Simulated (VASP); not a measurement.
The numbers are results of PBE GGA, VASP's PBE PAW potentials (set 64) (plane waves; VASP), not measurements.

VASP ran on this input.

### POSCAR
```
HgI
1
   -2.6045063941     2.6045063941     5.9113458910
    2.6045063941    -2.6045063941     5.9113458910
    2.6045063941     2.6045063941    -5.9113458910
Hg I
2 2
Direct
  0.8875182158   0.8875182158   0.0000000000
  0.1124817842   0.1124817842   0.0000000000
  0.6541440590   0.6541440590   0.0000000000
  0.3458559410   0.3458559410   0.0000000000
```

File KPOINTS:
```
k-points along high-symmetry lines
10
Line-mode
Reciprocal
  0.000000   0.000000   0.000000 ! GAMMA
  0.000000   0.000000   0.500000 ! X

  0.000000   0.000000   0.500000 ! X
  0.250000   0.250000   0.250000 ! P

  0.250000   0.250000   0.250000 ! P
  0.000000   0.500000   0.000000 ! N

  0.000000   0.500000   0.000000 ! N
  0.000000   0.000000   0.000000 ! GAMMA

  0.000000   0.000000   0.000000 ! GAMMA
  0.500000   0.500000  -0.500000 ! M

  0.500000   0.500000  -0.500000 ! M
  0.296383   0.703617  -0.296383 ! S

 -0.296383   0.296383   0.296383 ! S_0
  0.000000   0.000000   0.000000 ! GAMMA

  0.000000   0.000000   0.500000 ! X
 -0.092765   0.092765   0.500000 ! R

  0.500000   0.500000  -0.092765 ! G
  0.500000   0.500000  -0.500000 ! M
```

### INCAR
```
ALGO = Normal
EDIFF = 1E-6
ENCUT = 400
GGA = PE
ICHARG = 11
ISMEAR = 0
LASPH = .TRUE.
LCHARG = .FALSE.
LMAXMIX = 6
LREAL = .FALSE.
LWAVE = .FALSE.
NELM = 100
PREC = Accurate
SIGMA = 0.05
SYSTEM = HgI
```

POTCAR, in this order: Hg I (PBE.64 set). Program: vasp_std. Read from the step before: CHGCAR.

Output of the run:

OSZICAR:
```
       N       E                     dE             d eps       ncg     rms          rms(c)
DAV:   1     0.219818294942E+03    0.21982E+03   -0.14549E+04  4140   0.114E+03
DAV:   2     0.646179201461E+01   -0.21336E+03   -0.20928E+03  4853   0.281E+02
DAV:   3    -0.497034735939E+01   -0.11432E+02   -0.11368E+02  4840   0.656E+01
DAV:   4    -0.512561499731E+01   -0.15527E+00   -0.15523E+00  5479   0.718E+00
DAV:   5    -0.512711392461E+01   -0.14989E-02   -0.14989E-02  5083   0.734E-01
DAV:   6    -0.512715925274E+01   -0.45328E-04   -0.45328E-04  5680   0.105E-01
DAV:   7    -0.512716060817E+01   -0.13554E-05   -0.13554E-05  4416   0.153E-02
DAV:   8    -0.512716067069E+01   -0.62527E-07   -0.62502E-07  3759   0.328E-03
   1 F= -.51271607E+01 E0= -.51271607E+01  d E =-.105933E-10
```

**OUTCAR**
```
 val. band max:        0.4813992865   @ k =   0.3416   0.6584  -0.3416

 cond. band min:       2.1798876908   @ k =   0.2778   0.2778  -0.2778



 k-point     1 :       0.0000    0.0000    0.0000
  band No.  band energies     occupation
      1     -11.1688      2.00000
      2     -10.5269      2.00000
      3      -6.2567      2.00000
      4      -5.3533      2.00000
      5      -5.3533      2.00000
      6      -4.8005      2.00000
      7      -4.7932      2.00000
      8      -4.6533      2.00000
      9      -4.6217      2.00000
     10      -4.5600      2.00000
     11      -4.5600      2.00000
     12      -4.3052      2.00000
     13      -2.5064      2.00000
     14      -1.9624      2.00000
     15      -1.7471      2.00000
     16      -0.5746      2.00000
     17      -0.5746      2.00000
     18      -0.0778      2.00000
     19      -0.0778      2.00000
     20       3.6304      0.00000
     21       5.3186      0.00000
     22       5.3186      0.00000
     23       6.7736      0.00000

 k-point     2 :       0.0000    0.0000    0.0556
  band No.  band energies     occupation
      1     -11.1616      2.00000
      2     -10.5306      2.00000
      3      -6.2561      2.00000
      4      -5.3559      2.00000
      5      -5.3535      2.00000
      6      -4.8031      2.00000
      7      -4.7921      2.00000
      8      -4.6529      2.00000
      9      -4.6289      2.00000
     10      -4.5604      2.00000
     11      -4.5522      2.00000
     12      -4.3104      2.00000
     13      -2.5544      2.00000
     14      -1.9931      2.00000
     15      -1.7304      2.00000
     16      -0.5931      2.00000
     17      -0.4865      2.00000
     18      -0.0869      2.00000
     19      -0.0159      2.00000
     20       3.6319      0.00000
     21       5.0851      0.00000
     22       5.2619      0.00000
     23       6.8104      0.00000

 k-point     3 :       0.0000    0.0000    0.1111
  band No.  band energies     occupation
...
```

The density is held fixed in this step, so its total energy and stress have no physical meaning. Without a dispersion term in the relaxation, distances and binding between the weakly bound layers, chains or molecules are unreliable, and so is what depends on them. Unless said otherwise, spin-orbit coupling is left out, though it shifts the bands of the heavy elements here.

The structure comes from a computed database's HgI entry (I4/mmm); how it stands against other phases isn't given here. It was relaxed first, which changed the volume by +6 %.
